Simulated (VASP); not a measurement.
Data:

```yaml
crystal:
  lattice:
    - [1.71299, -2.96699, 0.00000]
    - [1.71299, 2.96699, 0.00000]
    - [0.00000, 0.00000, 5.82613]
  atoms:
    - { symbol: Ti, position: [0.00000, 0.00000, 0.00000] }
    - { symbol: S, position: [0.33333, 0.66667, 0.23957] }
    - { symbol: S, position: [0.66667, 0.33333, 0.76043] }
```

The numbers are results of SCAN meta-GGA, VASP's PBE PAW potentials (set 64) (plane waves; VASP 6.6.1), not measurements. Run with 520 eV cut-off, 8×8×5 Γ-centred mesh, tetrahedra with Blöchl corrections, potentials Ti_sv S.

**Question.** What does the run give for the energy per atom (σ→0), band gap (over mesh and band path) with the smallest direct gap where there is one?

**Answer.** 
```json
{
  "band gap (over mesh and band path)": "0.24 eV",
  "smallest direct gap (over mesh and band path)": "0.67 eV",
  "energy per atom (σ→0)": "-13.265 eV/atom"
}
```

Only differences to runs with the same potentials and settings are physical.

The compound is TiS2 in the 1T layered structure. It was relaxed first.
